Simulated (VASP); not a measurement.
All values below come from PBE GGA, VASP's PBE PAW potentials (set 64) (plane waves; VASP).

A VASP calculation is set up with these files.

KPOINTS:
```
kpoints
0
Gamma
1 1 1
```

File POSCAR:
```
BaSr11Ti12O36
1
    7.8921562860     0.0000000000     0.0000000000
    0.0000000000     7.8921562860     0.0000000000
    0.0000000000     0.0000000000    11.8382344290
Sr Ti O Ba
11 12 36 1
Direct
  0.0052576648   0.0051674226   0.9883233130
  0.0078754688   0.9955633145   0.3258405731
  0.0073218025   0.9964793902   0.6630505221
  0.0049383533   0.5056884009   0.9887512824
  0.0081679899   0.4954281060   0.3260934851
  0.0079069006   0.4961308083   0.6622025619
  0.5078230079   0.0051091562   0.9892160371
  0.5120576979   0.9955263065   0.3254471918
  0.5090956163   0.9964579921   0.6620458162
  0.5075914994   0.5056236895   0.9887020232
  0.5098076689   0.4956653771   0.6630317425
  0.2591446800   0.2528080878   0.1560362052
  0.2601620270   0.2424721378   0.4920399343
  0.2562539477   0.2491616249   0.8231786960
  0.2579951029   0.7555848085   0.1561460294
  0.2604399408   0.7463196712   0.4920464659
  0.2563385134   0.7491308235   0.8229686284
  0.7602659080   0.2518722996   0.1556166685
  0.7635015571   0.2447773815   0.4909331564
  0.7564436611   0.2493890811   0.8224815671
  0.7611151683   0.7547128369   0.1551615724
  0.7630007297   0.7470703537   0.4913750363
  0.7554419202   0.7495979872   0.8222647506
  0.2330239256   0.9945687084   0.1740873472
  0.9954652331   0.2354060259   0.1739828377
  0.2481149827   0.2481922120   0.0030864070
  0.2338593826   0.0046199100   0.5103547627
  0.9974497353   0.2670427332   0.5077338697
  0.2426382369   0.2441395163   0.3375779731
  0.2415214260   0.0012948367   0.8424038618
  0.9977383878   0.2542818989   0.8420321278
  0.2461860886   0.2517014571   0.6691995965
  0.2317334037   0.4935543805   0.1730969052
  0.9954825738   0.7364242272   0.1746790026
  0.2461281899   0.7484976887   0.0031526077
  0.2357639191   0.5052848990   0.5094844441
  0.9964693803   0.7658650152   0.5083972712
  0.2409738535   0.7520563962   0.3375993402
  0.2416098512   0.5012810219   0.8425233770
  0.9970576932   0.7538479044   0.8406899890
  0.2487025025   0.7511896887   0.6688239127
  0.7325398295   0.9945287286   0.1710612020
  0.4948386221   0.2326467946   0.1736149559
  0.7495342798   0.2462382109   0.0018495025
  0.7347821235   0.0059210459   0.5080726596
  0.4961433117   0.2606933757   0.5105156551
  0.7524831778   0.2438570188   0.3356063465
  0.7388681637   0.0010388579   0.8402193355
  0.4978782465   0.2545488748   0.8412801131
  0.7513662936   0.2510259851   0.6675370750
  0.7369474673   0.4944944760   0.1685088482
  0.4947330128   0.7423155105   0.1718102615
  0.7504855840   0.7489955444   0.0016362151
  0.7366535084   0.5059855938   0.5082864432
  0.4954601800   0.7691008156   0.5065270522
  0.7525916179   0.7532200310   0.3360474350
  0.7391600792   0.5014351445   0.8407722157
  0.4975365787   0.7530968423   0.8423213011
  0.7480238840   0.7502551068   0.6674899975
  0.5034984475   0.4971374650   0.3302934930
```

**INCAR**
```
ALGO  =  Fast
EDIFF  =  1E-5
EDIFFG  =  -0.03
ENCUT  =  400
GGA  =  PE
IBRION  =  2
ISIF  =  2
ISMEAR  =  0
ISYM  =  0
LASPH  =  .TRUE.
LCHARG  =  .FALSE.
LMAXMIX  =  4
LREAL  =  Auto
LWAVE  =  .FALSE.
NELECT  =  386.0
NELM  =  100
NELMIN  =  4
NSW  =  120
PREC  =  Normal
SIGMA  =  0.05
SYSTEM  =  BaSr11Ti12O36
```

POTCAR, in this order: Sr_sv Ti O Ba_sv (PBE.64 set). Program: vasp_gam.

What VASP printed:

**OSZICAR**
```
...
RMM:   4    -0.464929586615E+03   -0.19239E-04   -0.41287E-04   534   0.481E-02    0.994E-02
RMM:   5    -0.464929557412E+03    0.29204E-04   -0.15086E-04   452   0.294E-02    0.763E-02
RMM:   6    -0.464929517591E+03    0.39820E-04   -0.94469E-05   421   0.224E-02    0.367E-02
RMM:   7    -0.464929510997E+03    0.65943E-05   -0.51523E-05   375   0.164E-02
  22 F= -.46492951E+03 E0= -.46492731E+03  d E =-.437667E-02
       N       E                     dE             d eps       ncg     rms          rms(c)
DAV:   1    -0.464927603825E+03    0.19138E-02   -0.28128E+00   480   0.386E+00    0.436E-01
RMM:   2    -0.464952347018E+03   -0.24743E-01   -0.68645E-02   464   0.700E-01    0.146E+00
RMM:   3    -0.464933501969E+03    0.18845E-01   -0.19463E-02   522   0.366E-01    0.321E-01
RMM:   4    -0.464933933383E+03   -0.43141E-03   -0.45051E-03   614   0.149E-01    0.303E-01
RMM:   5    -0.464933437309E+03    0.49607E-03   -0.15002E-03   612   0.906E-02    0.199E-01
RMM:   6    -0.464933157761E+03    0.27955E-03   -0.91365E-04   592   0.657E-02    0.901E-02
RMM:   7    -0.464933126515E+03    0.31246E-04   -0.49784E-04   631   0.470E-02    0.262E-02
RMM:   8    -0.464933138596E+03   -0.12081E-04   -0.19079E-04   651   0.242E-02    0.174E-02
RMM:   9    -0.464933144302E+03   -0.57061E-05   -0.98772E-05   486   0.156E-02
  23 F= -.46493314E+03 E0= -.46493070E+03  d E =-.363330E-02
       N       E                     dE             d eps       ncg     rms          rms(c)
DAV:   1    -0.464929407011E+03    0.37316E-02   -0.22568E+00   480   0.346E+00    0.391E-01
RMM:   2    -0.464949598050E+03   -0.20191E-01   -0.55709E-02   466   0.628E-01    0.135E+00
RMM:   3    -0.464934241209E+03    0.15357E-01   -0.15870E-02   543   0.328E-01    0.283E-01
RMM:   4    -0.464934532332E+03   -0.29112E-03   -0.36472E-03   634   0.133E-01    0.249E-01
RMM:   5    -0.464934341190E+03    0.19114E-03   -0.13523E-03   621   0.829E-02    0.199E-01
RMM:   6    -0.464934052240E+03    0.28895E-03   -0.78949E-04   621   0.612E-02    0.813E-02
RMM:   7    -0.464934031805E+03    0.20435E-04   -0.46187E-04   651   0.432E-02    0.227E-02
RMM:   8    -0.464934045872E+03   -0.14068E-04   -0.19739E-04   629   0.236E-02    0.150E-02
RMM:   9    -0.464934053059E+03   -0.71868E-05   -0.10677E-04   476   0.163E-02    0.902E-03
RMM:  10    -0.464934059524E+03   -0.64643E-05   -0.80531E-05   440   0.138E-02
  24 F= -.46493406E+03 E0= -.46493137E+03  d E =-.454853E-02
       N       E                     dE             d eps       ncg     rms          rms(c)
DAV:   1    -0.464930358978E+03    0.36941E-02   -0.28477E+00   480   0.388E+00    0.470E-01
RMM:   2    -0.464958516588E+03   -0.28158E-01   -0.75167E-02   466   0.740E-01    0.167E+00
RMM:   3    -0.464936468980E+03    0.22048E-01   -0.21680E-02   537   0.385E-01    0.367E-01
RMM:   4    -0.464936856000E+03   -0.38702E-03   -0.51005E-03   630   0.160E-01    0.353E-01
RMM:   5    -0.464936402499E+03    0.45350E-03   -0.17356E-03   611   0.970E-02    0.234E-01
RMM:   6    -0.464936091155E+03    0.31134E-03   -0.12783E-03   590   0.775E-02    0.136E-01
RMM:   7    -0.464935992246E+03    0.98909E-04   -0.71553E-04   616   0.582E-02    0.302E-02
RMM:   8    -0.464936006302E+03   -0.14056E-04   -0.27703E-04   671   0.295E-02    0.192E-02
RMM:   9    -0.464936015115E+03   -0.88128E-05   -0.14811E-04   545   0.188E-02    0.113E-02
RMM:  10    -0.464936022837E+03   -0.77221E-05   -0.10043E-04   462   0.151E-02    0.761E-03
RMM:  11    -0.464936028239E+03   -0.54014E-05   -0.68377E-05   424   0.132E-02
  25 F= -.46493603E+03 E0= -.46493303E+03  d E =-.196871E-02
       N       E                     dE             d eps       ncg     rms          rms(c)
DAV:   1    -0.464936025095E+03   -0.22580E-05   -0.26534E-02   536   0.373E-01    0.462E-02
RMM:   2    -0.464936284930E+03   -0.25983E-03   -0.67926E-04   466   0.720E-02    0.172E-01
RMM:   3    -0.464936080065E+03    0.20486E-03   -0.19522E-04   473   0.374E-02    0.378E-02
RMM:   4    -0.464936081124E+03   -0.10581E-05   -0.42184E-05   355   0.158E-02
  26 F= -.46493608E+03 E0= -.46493310E+03  d E =-.202160E-02
       N       E                     dE             d eps       ncg     rms          rms(c)
DAV:   1    -0.464934735223E+03    0.13448E-02   -0.12858E+00   480   0.261E+00    0.307E-01
RMM:   2    -0.464943537534E+03   -0.88023E-02   -0.32804E-02   464   0.500E-01    0.947E-01
RMM:   3    -0.464937648922E+03    0.58886E-02   -0.87794E-03   526   0.245E-01    0.227E-01
RMM:   4    -0.464937606373E+03    0.42549E-04   -0.19187E-03   638   0.100E-01    0.152E-01
RMM:   5    -0.464937879409E+03   -0.27304E-03   -0.85571E-04   592   0.665E-02    0.221E-01
RMM:   6    -0.464937569938E+03    0.30947E-03   -0.56468E-04   591   0.519E-02    0.110E-01
RMM:   7    -0.464937465199E+03    0.10474E-03   -0.26198E-04   572   0.359E-02    0.204E-02
RMM:   8    -0.464937471394E+03   -0.61945E-05   -0.10510E-04   516   0.177E-02    0.143E-02
RMM:   9    -0.464937472782E+03   -0.13880E-05   -0.38505E-05   385   0.114E-02
  27 F= -.46493747E+03 E0= -.46493432E+03  d E =-.139166E-02
       N       E                     dE             d eps       ncg     rms          rms(c)
DAV:   1    -0.464937479041E+03   -0.76472E-05   -0.37313E-04   552   0.416E-02    0.805E-03
RMM:   2    -0.464937482037E+03   -0.29957E-05   -0.17935E-05   293   0.104E-02    0.153E-02
RMM:   3    -0.464937481059E+03    0.97724E-06   -0.49291E-06   261   0.632E-03    0.691E-03
RMM:   4    -0.464937481162E+03   -0.10297E-06   -0.32688E-06   253   0.396E-03
  28 F= -.46493748E+03 E0= -.46493433E+03  d E =-.140004E-02
       N       E                     dE             d eps       ncg     rms          rms(c)
DAV:   1    -0.464937154236E+03    0.32682E-03   -0.55146E-01   480   0.171E+00    0.198E-01
RMM:   2    -0.464939527726E+03   -0.23735E-02   -0.13192E-02   464   0.316E-01    0.475E-01
RMM:   3    -0.464938443240E+03    0.10845E-02   -0.35456E-03   541   0.151E-01    0.181E-01
RMM:   4    -0.464938533327E+03   -0.90087E-04   -0.85628E-04   626   0.680E-02    0.178E-01
RMM:   5    -0.464938404821E+03    0.12851E-03   -0.38678E-04   596   0.444E-02    0.125E-01
RMM:   6    -0.464938312230E+03    0.92590E-04   -0.25301E-04   565   0.348E-02    0.604E-02
RMM:   7    -0.464938289790E+03    0.22441E-04   -0.14360E-04   554   0.257E-02    0.139E-02
RMM:   8    -0.464938291889E+03   -0.20997E-05   -0.50689E-05   402   0.131E-02
  29 F= -.46493829E+03 E0= -.46493502E+03  d E =-.810727E-03
       N       E                     dE             d eps       ncg     rms          rms(c)
DAV:   1    -0.464938260257E+03    0.29533E-04   -0.22331E-02   488   0.344E-01    0.420E-02
RMM:   2    -0.464938361259E+03   -0.10100E-03   -0.60585E-04   501   0.654E-02    0.922E-02
RMM:   3    -0.464938322495E+03    0.38763E-04   -0.17498E-04   553   0.311E-02    0.378E-02
RMM:   4    -0.464938329062E+03   -0.65669E-05   -0.49791E-05   379   0.154E-02
  30 F= -.46493833E+03 E0= -.46493505E+03  d E =-.847900E-03
       N       E                     dE             d eps       ncg     rms          rms(c)
DAV:   1    -0.464937692712E+03    0.62978E-03   -0.61413E-01   480   0.181E+00    0.195E-01
RMM:   2    -0.464938859941E+03   -0.11672E-02   -0.13549E-02   465   0.319E-01    0.222E-01
RMM:   3    -0.464939280321E+03   -0.42038E-03   -0.34940E-03   573   0.142E-01    0.215E-01
RMM:   4    -0.464939117317E+03    0.16300E-03   -0.81568E-04   633   0.683E-02    0.134E-01
RMM:   5    -0.464939044992E+03    0.72325E-04   -0.34787E-04   616   0.424E-02    0.832E-02
RMM:   6    -0.464939152560E+03   -0.10757E-03   -0.27275E-04   608   0.342E-02    0.118E-01
RMM:   7    -0.464939015328E+03    0.13723E-03   -0.15527E-04   565   0.265E-02    0.224E-02
RMM:   8    -0.464939018691E+03   -0.33625E-05   -0.65719E-05   436   0.137E-02
  31 F= -.46493902E+03 E0= -.46493567E+03  d E =-.689628E-03
```

### OUTCAR
```
------------------------ aborting loop because EDIFF is reached ----------------------------------------
  FORCE on cell =-STRESS in cart. coord.  units (eV):
  Direction    XX          YY          ZZ          XY          YZ          ZX
  --------------------------------------------------------------------------------------
  Total        7.2651995      0.2047121     40.2844010      0.0774332      0.4964813     -4.6141889
  in kB       15.7862813      0.4448114     87.5324739      0.1682516      1.0787857    -10.0259992
  external PRESSURE =      34.5878555 kB  Pullay stress =       0.0000000 kB
  volume of cell :      737.36
      direct lattice vectors                 reciprocal lattice vectors
     7.892156286  0.000000000  0.000000000     0.126708084  0.000000000  0.000000000
     0.000000000  7.892156286  0.000000000     0.000000000  0.126708084  0.000000000
     0.000000000  0.000000000 11.838234429     0.000000000  0.000000000  0.084472056
 POSITION                                       TOTAL-FORCE (eV/Angst)
 -----------------------------------------------------------------------------------
      0.03658      7.88159     11.69453        -0.004944      0.005251      0.000720
      0.01631      0.00642      3.80170        -0.009276     -0.014006     -0.010610
      0.01819      7.88791      7.78380         0.010136      0.004247      0.010441
      0.03188      3.93875     11.70566        -0.007544      0.007562      0.001393
      0.01744      3.95047      3.81908         0.000076     -0.022307     -0.010639
      0.03143      3.94025      7.76041         0.005733     -0.000087     -0.002930
      3.98417      7.88672     11.71402        -0.000942      0.008616     -0.006076
      3.97368      0.00171      3.82397         0.001323     -0.014140     -0.015278
      3.96859      7.88682      7.75279         0.008377     -0.001945      0.002298
      3.98058      3.93478     11.70829        -0.000480      0.004050      0.001285
      3.96885      3.93955      7.74924         0.012090      0.004176     -0.008166
      2.02660      1.95895      1.82894        -0.002858     -0.017149     -0.009831
      1.98833      1.95102      5.79349         0.001022      0.000282      0.018551
      2.03309      1.96964      9.73199         0.003992     -0.013412      0.008936
      2.02278      5.92083      1.82953        -0.004746     -0.014110     -0.016646
      1.98883      5.93519      5.79419         0.013048      0.003286      0.016052
      2.03662      5.90451      9.73421         0.005814      0.001011      0.012406
      5.98701      1.96049      1.83009        -0.005093     -0.014774     -0.000116
      5.96686      1.95776      5.79605         0.018981      0.007454      0.004354
      5.97124      1.96425      9.73127        -0.001635      0.008539      0.021946
      5.99035      5.91988      1.83083         0.001940     -0.022208     -0.012249
      5.96761      5.92693      5.79858        -0.007453     -0.001891      0.007061
      5.96711      5.90800      9.73206         0.001995     -0.004851      0.022466
      1.85466      0.00849      2.03206        -0.000646     -0.003495      0.001495
      7.86887      2.00228      2.07499        -0.004031      0.002476      0.008408
      1.96239      1.98752      0.02296         0.002722     -0.002195      0.015147
      1.91439      0.00034      6.10006         0.009702     -0.018551     -0.005353
      7.87992      1.96327      6.07618        -0.002350      0.022939      0.007826
      1.92442      1.90547      3.97667         0.002118     -0.001336     -0.011236
      1.90643      7.89213      9.96563         0.002229     -0.002396     -0.012054
      7.87141      1.96828      9.98126        -0.002383      0.008685     -0.010695
      1.98425      2.00305      7.92677         0.014132      0.014167      0.007005
      1.88074      3.95467      2.07638        -0.013835     -0.004194      0.003257
      7.86961      5.92520      2.08754        -0.007965     -0.007084      0.004946
      1.93167      5.90974      0.02454         0.005586      0.005409      0.017303
      1.90356      3.94705      6.00807        -0.012415     -0.009365     -0.009630
      7.87927      5.92449      6.10259         0.016613      0.011699      0.006327
      1.91810      5.99404      3.97738         0.004893     -0.004315     -0.002825
      1.89565      3.94528      9.98402        -0.008356      0.012264     -0.003793
      7.87169      5.92876      9.94705        -0.001603      0.005621     -0.004502
      2.02332      5.88641      7.92881         0.004470     -0.003032     -0.000982
      5.86512      0.00679      2.08505        -0.016958      0.017375      0.006894
      3.92023      1.93433      2.07175        -0.020191     -0.007796      0.004041
      5.91158      1.95072      0.02499         0.012620     -0.000049     -0.008404
      5.87429      7.89099      6.05944        -0.005838      0.015644      0.000330
      3.92880      1.95795      6.03283         0.014339      0.003529     -0.003439
      5.95870      1.95314      3.97778         0.005429     -0.015826      0.006302
      5.84342      7.89164      9.96214        -0.008208      0.011443     -0.010093
      3.92716      1.98204      9.99686        -0.001681      0.002065      0.002387
      5.90236      1.98454      7.92722        -0.011901      0.000268     -0.002226
      5.84976      3.95421      2.03496         0.002804      0.007144     -0.005808
      3.91935      5.99018      2.06025        -0.015028      0.001658      0.010291
      5.94334      5.94615      0.02491         0.007979      0.002009     -0.002387
      5.88723      3.94511      6.04684         0.016044      0.009518     -0.008074
      3.92975      5.93488      6.01497        -0.004104      0.019852     -0.008944
      5.96576      5.94822      3.98058         0.002716     -0.006820      0.001911
      5.85333      3.94517      9.99711         0.004816      0.006708     -0.002413
      3.92733      5.91586     10.03626        -0.015803      0.008912     -0.001319
      5.86415      5.90783      7.92961        -0.004840     -0.010374     -0.017004
      3.95275      3.95018      3.90867        -0.010633     -0.006151     -0.008064
 -----------------------------------------------------------------------------------
    total drift:                               -0.025250     -0.013646     -0.016709
  FREE ENERGIE OF THE ION-ELECTRON SYSTEM (eV)
  ---------------------------------------------------
  free  energy   TOTEN  =      -464.9390186907 eV

  energy  without entropy=     -464.9323171491  energy(sigma->0) =     -464.93566792

 reached required accuracy - stopping structural energy minimisation
```
(Selected blocks of OUTCAR.)

CONTCAR:
```
BaSr11Ti12O36
   1.00000000000000
     7.8921562859999996    0.0000000000000000    0.0000000000000000
     0.0000000000000000    7.8921562859999996    0.0000000000000000
     0.0000000000000000    0.0000000000000000   11.8382344289999999
  Sr              Ti              O               Ba
    11    12    36     1
Direct
     0.0046344247805338    0.9986615894699528    0.9878612244323528
     0.0020670512998981    0.0008136127648231    0.3211376608739767
     0.0023046766329761    0.9994614333648763    0.6575133058611377
     0.0040399128285993    0.4990709423904994    0.9888009129039533
     0.0022097396180828    0.5005565821312085    0.3226055527244019
     0.0039822628803616    0.4992620059272548    0.6555374920182743
     0.5048264833312539    0.9993106254123585    0.9895072491829530
     0.5034979854731818    0.0002168349504423    0.3230184800282845
     0.5028524420789054    0.9993240859727296    0.6548940656971781
     0.5043721675041787    0.4985679195031243    0.9890229232771517
     0.5028857888274100    0.4991728536419700    0.6545944031258805
     0.2567867797951485    0.2482149453548422    0.1544944241673574
     0.2519374459882999    0.2472100839960234    0.4893876588085155
     0.2576088376709705    0.2495687322415760    0.8220811331842499
     0.2563021246226198    0.7502175906157246    0.1545444272154908
     0.2520010451504128    0.7520368580936696    0.4894473392273858
     0.2580564483054981    0.7481493963322725    0.8222684041289431
     0.7586025972838978    0.2484105197918055    0.1545914596134016
     0.7560495936435790    0.2480636734341339    0.4896043358239983
     0.7566042383639363    0.2488859877826666    0.8220204004549780
     0.7590252699313835    0.7500964363891846    0.1546543440583794
     0.7561443302789659    0.7509896469422394    0.4898180625547744
     0.7560814178483178    0.7485912939802527    0.8220868492364266
     0.2349999496295649    0.0010762876047170    0.1716526554053070
     0.9970497674643732    0.2537047127692192    0.1752790174547067
     0.2486506210608898    0.2518344844943088    0.0019398026732414
     0.2425689766248048    0.0000435843752075    0.5152850248057326
     0.9984489555165527    0.2487623713043157    0.5132672023478693
     0.2438399430113686    0.2414388106873333    0.3359171438616043
     0.2415601220694673    0.9999972892595447    0.8418169537692168
     0.9973708444424959    0.2493972308628359    0.8431372763070243
     0.2514207229759399    0.2538023134922492    0.6695902567495726
     0.2383055437541022    0.5010886330597053    0.1753957547286815
     0.9971436064143384    0.7507702190372315    0.1763390736391768
     0.2447583067018042    0.7488118086461867    0.0020725559515895
     0.2411966499549365    0.5001225849168889    0.5075142727762323
     0.9983666939639869    0.7506806945652633    0.5154987002924445
     0.2430383844431057    0.7594938892632295    0.3359773214763765
     0.2401936758381218    0.4998983319079517    0.8433707829535165
     0.9974065207915839    0.7512220653327016    0.8402475454345069
     0.2563710807496237    0.7458561413812989    0.6697628420704427
     0.7431576434190333    0.0008598104344073    0.1761287518918270
     0.4967252910405981    0.2450957566240685    0.1750049375677303
     0.7490454055087621    0.2471722939396259    0.0021105785522793
     0.7443202781454292    0.9998527751213775    0.5118529994318857
     0.4978106425391410    0.2480886560797362    0.5096057366837082
     0.7550156089677285    0.2474785455701119    0.3360112147330692
     0.7404081147159054    0.9999342535457052    0.8415227128785427
     0.4976031091639132    0.2511399942831581    0.8444554340172383
     0.7478766991927023    0.2514577444284257    0.6696285128982655
     0.7412121571935393    0.5010308821893980    0.1718969429814028
     0.4966135605364534    0.7590040368470352    0.1740333046703784
     0.7530690106026102    0.7534249769990952    0.0021045451970368
     0.7459590611895209    0.4998773587774301    0.5107888000847632
     0.4979304765154128    0.7519978307348978    0.5080971088271610
     0.7559104248744083    0.7536879207207722    0.3362481752556842
     0.7416645150280347    0.4998851297144877    0.8444761638343953
     0.4976238279638870    0.7495873313498863    0.8477833706834297
     0.7430348633721060    0.7485704246983289    0.6698303357647579
     0.5008458807853553    0.5005201745982327    0.3301730825497654
```

At this cut-off the stress carries a Pulay error, which pulls relaxed volumes low. The cell is charged, with a uniform compensating background. The supercell is sampled at Γ alone, which is coarse: total energies, pressure and levels can be off, energies of defects by several tenths of an eV.

The cell is a supercell with a defect, built from SrTiO3 (cubic perovskite, the ideal cubic form; the compound is cubic at room temperature and distorts only at low temperature): Ba_Sr, charge -2. Ba and Sr have the same valence, so the two added electrons sit in the host's conduction band (Ti 3d states), not in a level of the defect: this isn't a true charge state of Ba_Sr. The atoms don't stay at the ideal cubic sites: in both the starting and the relaxed cell, all Ti atoms sit off the centres of their oxygen octahedra, shifted the same way along -c. The energy and the uneven stress belong to this polar state, whereas real SrTiO3 is paraelectric. The run is not spin-polarised, so no state with unpaired spins was tried.
